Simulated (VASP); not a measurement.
Calculation: PBE GGA, VASP's PBE PAW potentials (set 64) (plane waves; VASP).

The input files of a VASP run:

File POSCAR:
```
Ga
1
    2.2600000000    -3.8300000000     0.0000000000
    2.2600000000     3.8300000000     0.0000000000
    0.0000000000     0.0000000000     4.5300000000
Ga
4
Direct
  0.1408560000   0.8318190000   0.9167150000
  0.3432360000   0.6689900000   0.4222750000
  0.6712640000   0.3562580000   0.5693590000
  0.8446430000   0.1429330000   0.0916510000
```

**INCAR**
```
! general
SYSTEM  = Ga
PREC    = Accurate
ENCUT   = 300
LREAL   = .FALSE.   ! projection in real space or not
LASPH   = .TRUE.

! electronic loop
EDIFF   = 1E-6   ! SCF stop (eV)
NELM    = 100
ALGO    = Normal   ! blocked Davidson
LMAXMIX = 4

! smearing
ISMEAR  = 0
SIGMA   = 0.272   ! width (eV)

! functional
GGA     = PE

! ions
ISIF    = 2

! output
LWAVE   = .FALSE.
LCHARG  = .FALSE.
```

### KPOINTS
```
Automatic mesh
0
Gamma
4 4 4
0 0 0
```

POTCAR, in this order: Ga_d (PBE.64 set). Program: vasp_std.

Q: What will the output report for the number of irreducible k-points (NKPTS), largest plane-wave count, number of space-group operations, FFT grid (NGX, NGY, NGZ)?

A: 
```json
{
 "number of irreducible k-points (NKPTS)": "36",
 "largest_plane_wave_count": "941",
 "number_of_space_group_operations": "1",
 "FFT grid (NGX, NGY, NGZ)": "28 × 28 × 28"
}
```

The structure is a typed Ga crystal (Cmce). The cell was not relaxed at this level, atoms are displaced from their ideal sites. The k-mesh is coarse (spacing up to 0.40 per Å, 2π included), so the numbers may not be converged in it.
